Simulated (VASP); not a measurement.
Input:

```xyz
1
Lattice="0.0000 1.9509 1.9696 1.9617 0.0000 1.9696 1.9617 1.9509 0.0000" Properties=species:S:1:pos:R:3 pbc="T T T"
Pd     0.0000     0.0000     0.0000
```

All values below come from PBE GGA, VASP's PBE PAW potentials (set 64) (plane waves; VASP). Settings: 400 eV cut-off, 14×14×14 Γ-centred mesh, first-order Methfessel-Paxton smearing of 0.10 eV, potentials Pd.

Question: Give the stress tensor in GPa (positive for a compressed cell).

Answer: 
```
2.28  0.00  0.00
0.00  2.48  0.00
0.00  0.00  2.11
```
The pressure is its mean diagonal, 2.29 GPa.

The compound is Pd in the fcc structure. The cell was not relaxed at this level, and the lattice is slightly strained from cubic to orthorhombic.
